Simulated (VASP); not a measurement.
Computed with PBEsol GGA, VASP's PBE PAW potentials (set 64) (plane waves; VASP 6.6.1). For the alloy's cell: Settings: 400 eV cut-off, 4×4×4 Γ-centred mesh, tetrahedra with Blöchl corrections, potentials Ga_d Sb Al. The end members' two-atom cells have denser Γ-centred meshes, 8×8×8 for AlSb and 12×12×12 for GaSb.

```csv
end member,E (eV/atom),V (Å³/atom),gap (eV)
AlSb (zinc blende),-4.4335,29.34,1.13
GaSb (zinc blende),-4.0769,28.50,0.02
```

An ordered cell with a fraction 0.25 of the second end member relaxes to

```xyz
8
Lattice="6.1533 0.0000 0.0000 0.0000 6.1533 0.0000 0.0000 0.0000 6.1533" Properties=species:S:1:pos:R:3 pbc="T T T"
Ga     6.1533     6.1533     0.0000
Sb     1.5340     1.5340     1.5340
Sb     4.6192     4.6192     1.5340
Sb     4.6192     1.5340     4.6192
Sb     1.5340     4.6192     4.6192
Al     3.0766     3.0766     0.0000
Al     3.0766     6.1533     3.0766
Al     6.1533     3.0766     3.0766
```

Unless said otherwise, spin-orbit coupling is left out, though it shifts the bands of the heavy elements here.

Question: Work out from the cell above how far its volume deviates from the linear mean, and estimate the mixing energy and the gap.

Answer: Its energy is -4.3399 eV/atom, so the mixing energy comes out at 4 meV/atom. That is small enough for the alloy's coarser k-mesh to account for part of it, so only its small size is safe to read. The volume of 29.12 Å³/atom lies -0.0 % from the linear mean. The gap is 0.42 eV against a linear mean of 0.86 eV, a bowing parameter of 2.3 eV for this ordering. This isn't the bowing of a single band edge: the conduction minimum lies near X in AlSb, at Γ in GaSb and at R of the alloy's cubic cell, onto which zinc blende's L points fold.
